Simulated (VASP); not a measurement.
Computed with PBE GGA, VASP's PBE PAW potentials (set 64) (plane waves; VASP).

The input files of a VASP run:

POSCAR:
```
PbI2
1
    2.3373643354    -4.0484339551     0.0000000000
    2.3373643354     4.0484339551     0.0000000000
    0.0000000000     0.0000000000     7.5728570962
Pb I
1 2
Direct
  1.0000000000   0.0000000000   0.0000000000
  0.3333330000   0.6666670000   0.2457358495
  0.6666670000   0.3333330000   0.7542641505
```

**INCAR**
```
ISMEAR = 0
GGA = PE   ! PBE
ALGO = Normal   ! blocked Davidson
ENCUT = 520   ! plane-wave cut-off (eV)
SIGMA = 0.05   ! width (eV)
NELM = 100
LWAVE = T
LMAXMIX = 4
LCHARG = F
LASPH = T   ! aspherical one-centre terms
SYSTEM = PbI2
PREC = Accurate
EDIFF = 1E-6   ! SCF stop (eV)
LREAL = F   ! projection in real space or not
```

KPOINTS:
```
Automatic mesh
0
Gamma
4 4 2
0 0 0
```

POTCAR, in this order: Pb_d I (PBE.64 set). Program: vasp_std.

What VASP printed:

File OUTCAR:
```
 ion  position               nearest neighbor table
   1  0.000  0.000  0.000-   2 3.28   3 3.28   3 3.28   2 3.28   3 3.28   2 3.28
   2  0.333  0.667  0.246-   1 3.28   1 3.28   1 3.28
   3  0.667  0.333  0.754-   1 3.28   1 3.28   1 3.28
  LATTYP: Found a hexagonal cell.
 ALAT       =     4.6747288184
 C/A-ratio  =     1.6199564489
 Subroutine PRICEL returns:
 Original cell was already a primitive cell.
 Subroutine GETGRP returns: Found 12 space group operations
The static configuration has the point symmetry D_3d.
The dynamic configuration has the point symmetry D_3d.
 Subroutine INISYM returns: Found 12 space group operations
 Subroutine IBZKPT returns following result:
 Found      8 irreducible k-points:

 Following reciprocal coordinates:
            Coordinates               Weight
  0.000000  0.000000  0.000000      1.000000
  0.250000  0.000000  0.000000      6.000000
  0.500000  0.000000  0.000000      3.000000
  0.250000  0.250000  0.000000      6.000000
  0.000000  0.000000  0.500000      1.000000
  0.250000  0.000000  0.500000      6.000000
  0.500000  0.000000  0.500000      3.000000
...
```

**OSZICAR**
```
       N       E                     dE             d eps       ncg     rms          rms(c)
DAV:   1     0.232443462564E+03    0.23244E+03   -0.11834E+04   288   0.135E+03
DAV:   2     0.119785984727E+02   -0.22046E+03   -0.21707E+03   364   0.324E+02
DAV:   3    -0.812943383669E+01   -0.20108E+02   -0.19829E+02   356   0.104E+02
DAV:   4    -0.883409282965E+01   -0.70466E+00   -0.70385E+00   398   0.244E+01
DAV:   5    -0.884561047470E+01   -0.11518E-01   -0.11517E-01   358   0.252E+00    0.315E+00
DAV:   6    -0.861840760424E+01    0.22720E+00   -0.57139E-01   356   0.524E+00    0.213E+00
DAV:   7    -0.861092841722E+01    0.74792E-02   -0.21474E-01   358   0.237E+00    0.113E+00
DAV:   8    -0.861408243720E+01   -0.31540E-02   -0.27838E-02   298   0.158E+00    0.211E-01
DAV:   9    -0.861399523538E+01    0.87202E-04   -0.42886E-03   304   0.522E-01    0.946E-02
DAV:  10    -0.861417490723E+01   -0.17967E-03   -0.49603E-04   318   0.180E-01    0.343E-02
DAV:  11    -0.861420957713E+01   -0.34670E-04   -0.74046E-05   312   0.518E-02    0.126E-02
DAV:  12    -0.861420915624E+01    0.42088E-06   -0.18230E-05   344   0.265E-02    0.548E-03
DAV:  13    -0.861420939780E+01   -0.24156E-06   -0.16287E-06   266   0.725E-03
   1 F= -.86142094E+01 E0= -.86142094E+01  d E =-.852596E-15
```

### OUTCAR
```
------------------------ aborting loop because EDIFF is reached ----------------------------------------
  FORCE on cell =-STRESS in cart. coord.  units (eV):
  Direction    XX          YY          ZZ          XY          YZ          ZX
  --------------------------------------------------------------------------------------
  Total        0.0043762      0.0043762      0.0307449      0.0000000      0.0000000      0.0000000
  in kB        0.0489223      0.0489223      0.3437007      0.0000000      0.0000000      0.0000000
  external PRESSURE =       0.1471818 kB  Pullay stress =       0.0000000 kB
  volume of cell :      143.32
      direct lattice vectors                 reciprocal lattice vectors
     2.337364335 -4.048433955  0.000000000     0.213916159 -0.123504547  0.000000000
     2.337364335  4.048433955  0.000000000     0.213916159  0.123504547  0.000000000
     0.000000000  0.000000000  7.572857096     0.000000000  0.000000000  0.132050557
  FREE ENERGIE OF THE ION-ELECTRON SYSTEM (eV)
  ---------------------------------------------------
  free  energy   TOTEN  =        -8.6142093978 eV

  energy  without entropy=       -8.6142093978  energy(sigma->0) =       -8.61420940
```
(Selected blocks of OUTCAR.)

Without a dispersion term in the relaxation, distances and binding between the weakly bound layers, chains or molecules are unreliable, and so is what depends on them.

The compound is PbI2 in the 1T layered structure. It was relaxed first, which changed the volume by +14 %.
